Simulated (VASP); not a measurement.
Method: PBEsol GGA, VASP's PBE PAW potentials (set 64) (plane waves; VASP).

VASP input:

File KPOINTS:
```
k-points along high-symmetry lines
12
Line-mode
Reciprocal
  0.000000   0.000000   0.000000 ! GAMMA
  0.500000   0.500000   0.500000 ! T

  0.500000   0.500000   0.500000 ! T
  0.760516   0.239484   0.500000 ! H_2

  0.500000  -0.239484   0.239484 ! H_0
  0.500000   0.000000   0.000000 ! L

  0.500000   0.000000   0.000000 ! L
  0.000000   0.000000   0.000000 ! GAMMA

  0.000000   0.000000   0.000000 ! GAMMA
  0.369742  -0.369742   0.000000 ! S_0

  0.630258   0.000000   0.369742 ! S_2
  0.500000   0.000000   0.500000 ! F

  0.500000   0.000000   0.500000 ! F
  0.000000   0.000000   0.000000 ! GAMMA
```

### INCAR
```
# general
SYSTEM =LiNbO3
PREC   =Accurate
ENCUT  =520
LREAL  =.False.   # projection in real space or not
LASPH  =.True.
ICHARG =11   # fixed density

# electronic loop
EDIFF  =1E-7
NELM   =100   # most electronic steps
ALGO   =Normal
LMAXMIX=4

# smearing
ISMEAR =0   # Gaussian
SIGMA  =0.05

# functional
GGA    =PS   # PBEsol

# output
LWAVE  =.False.
LCHARG =.False.
LORBIT =11
```

### POSCAR
```
LiNbO3
1
    2.5910063143     1.4959181117     4.5453020851
   -2.5910063143     1.4959181117     4.5453020851
    0.0000000000    -2.9918362234     4.5453020851
Li Nb O
2 2 6
Direct
  0.2500000000   0.2500000000   0.2500000000
  0.7500000000   0.7500000000   0.7500000000
  0.0000000000   0.0000000000   0.0000000000
  0.5000000000   0.5000000000   0.5000000000
  0.1300763473   0.3699236527   0.7500000000
  0.7500000000   0.1300763473   0.3699236527
  0.3699236527   0.7500000000   0.1300763473
  0.8699236527   0.6300763473   0.2500000000
  0.2500000000   0.8699236527   0.6300763473
  0.6300763473   0.2500000000   0.8699236527
```

POTCAR, in this order: Li_sv Nb_sv O (PBE.64 set). Program: vasp_std. Read from the step before: CHGCAR.

Output

**OSZICAR**
```
       N       E                     dE             d eps       ncg     rms          rms(c)
DAV:   1     0.761806517711E+03    0.76181E+03   -0.37510E+04  6728   0.180E+03
DAV:   2    -0.508031188400E+01   -0.76689E+03   -0.75058E+03  8200   0.615E+02
DAV:   3    -0.761158209935E+02   -0.71036E+02   -0.69367E+02 10536   0.155E+02
DAV:   4    -0.820652583772E+02   -0.59494E+01   -0.59297E+01 11800   0.417E+01
DAV:   5    -0.823963780897E+02   -0.33112E+00   -0.33103E+00 10312   0.751E+00
DAV:   6    -0.824051561042E+02   -0.87780E-02   -0.87774E-02 11576   0.154E+00
DAV:   7    -0.824053787128E+02   -0.22261E-03   -0.22261E-03  9504   0.221E-01
DAV:   8    -0.824053934232E+02   -0.14710E-04   -0.14710E-04 12240   0.495E-02
DAV:   9    -0.824053941769E+02   -0.75366E-06   -0.75367E-06  8840   0.836E-03
DAV:  10    -0.824053942122E+02   -0.35380E-07   -0.35347E-07  6336   0.203E-03
   1 F= -.82405394E+02 E0= -.82405394E+02  d E =-.476940E-13
```

**OUTCAR**
```
 val. band max:        3.6699659842   @ k =   0.1681  -0.1681   0.0000

 cond. band min:       6.2113011238   @ k =   0.5000   0.0000   0.5000



 k-point     1 :       0.0000    0.0000    0.0000
  band No.  band energies     occupation
      1     -50.5984      2.00000
      2     -50.5818      2.00000
      3     -38.4697      2.00000
      4     -38.4675      2.00000
      5     -26.9019      2.00000
      6     -26.9019      2.00000
      7     -26.8842      2.00000
      8     -26.7195      2.00000
      9     -26.7195      2.00000
     10     -26.6782      2.00000
     11     -13.3806      2.00000
     12     -12.8251      2.00000
     13     -12.8251      2.00000
     14     -11.5128      2.00000
     15     -11.5099      2.00000
     16     -11.5099      2.00000
     17      -1.3031      2.00000
     18      -1.3031      2.00000
     19      -1.0114      2.00000
     20      -0.8559      2.00000
     21      -0.8559      2.00000
     22       0.1663      2.00000
     23       1.3811      2.00000
     24       1.3811      2.00000
     25       1.9797      2.00000
     26       2.2930      2.00000
     27       2.9030      2.00000
     28       3.1992      2.00000
     29       3.1992      2.00000
     30       3.4015      2.00000
     31       3.4015      2.00000
     32       3.4487      2.00000
     33       3.4487      2.00000
     34       3.6129      2.00000
     35       6.2600      0.00000
     36       6.2600      0.00000
     37       6.4283      0.00000
     38       8.4628      0.00000
     39       8.4628      0.00000
     40       9.4399      0.00000

 k-point     2 :       0.0455    0.0455    0.0455
  band No.  band energies     occupation
      1     -50.5984      2.00000
      2     -50.5819      2.00000
      3     -38.4697      2.00000
      4     -38.4676      2.00000
      5     -26.9010      2.00000
      6     -26.9010      2.00000
      7     -26.8833      2.00000
      8     -26.7205      2.00000
      9     -26.7205      2.00000
...
```

The density is held fixed in this step, so its total energy and stress have no physical meaning.

The structure comes from a measured LiNbO3 entry (R-3c) of the Crystallography Open Database, whose conditions weren't checked. It was relaxed first within R-3c, which changed the volume by -5 %. This is the centrosymmetric, paraelectric high-temperature phase, so the bands and gap aren't those of the ferroelectric ground state (R3c).
